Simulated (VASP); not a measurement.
Set up this calculation in VASP 6.6.1, as the native input.

```yaml
Task: single point
Functional: PBE
Dispersion: D3(BJ)
Potentials_or_basis: VASP PAW PBE potentials, release 64 (W_sv, N)
Cutoff: 520 eV
k_mesh: 6 × 6 × 1
Occupations: gaussian, width 0.1 eV
Spin: no spin polarisation
Dipole_correction: yes
Further_INCAR_settings: ALGO = Normal; EDIFF = 1e-06; NBANDS = 24
```

The structure of W2N lies in POSCAR:

```
W2N
1.0
    3.0785600000      0.0000000000      0.0000000000
   -1.5392800000      2.6661111671      0.0000000000
    0.0000000000      0.0000000000     30.0000000000
W N
2 1
Direct
    0.3333333333      0.6666666667      0.5413796350
    0.6666666667      0.3333333333      0.4586203650
    0.0000000000      0.0000000000      0.5000000000
```

The cell was built by a generator and needn't be a form met in nature.

One way to write it, as run:

INCAR

```
  PREC = Accurate
  ENCUT = 520
  EDIFF = 1E-6
  ISMEAR = 0
  SIGMA = 0.1
  LREAL = False
  LASPH = True
  NELM = 100
  ALGO = Normal
  ISIF = 2
  LWAVE = False
  LCHARG = True
  LDIPOL = True
  IDIPOL = 3
  DIPOL = 0.5 0.5 0.500
  GGA = PE
  IVDW = 12
  LELF = True
  LVHAR = True
  LVACPOTAV = True
  NBANDS = 24
```

KPOINTS

```
regular mesh
0
Gamma
  6 6 1
```

Potentials or basis: VASP PAW PBE potentials, release 64 (W_sv, N).

Launch:

```bash
$ cat potpaw_PBE.64/W_sv/POTCAR potpaw_PBE.64/N/POTCAR > POTCAR
$ mpirun -np 1 vasp_std > vasp.out
```

Results of the run:

```yaml
Largest_force: 0.264 eV/Å
Band_gap_on_the_k_mesh: none (metal or under the smearing width)
Dispersion_energy_per_atom: -0.268 eV
Work_function_of_the_upper_face: 5.22 eV
Work_function_of_the_lower_face: 5.22 eV
```

Caveat: the k mesh is coarse (spacing up to 0.39 Å⁻¹), so the values aren't converged.

Run time: 58 s on 1 thread of Intel(R) Xeon(R) Platinum 8259CL CPU @ 2.50GHz (Skylake/Cascade Lake), on a shared host, peak memory 0.36 GiB.
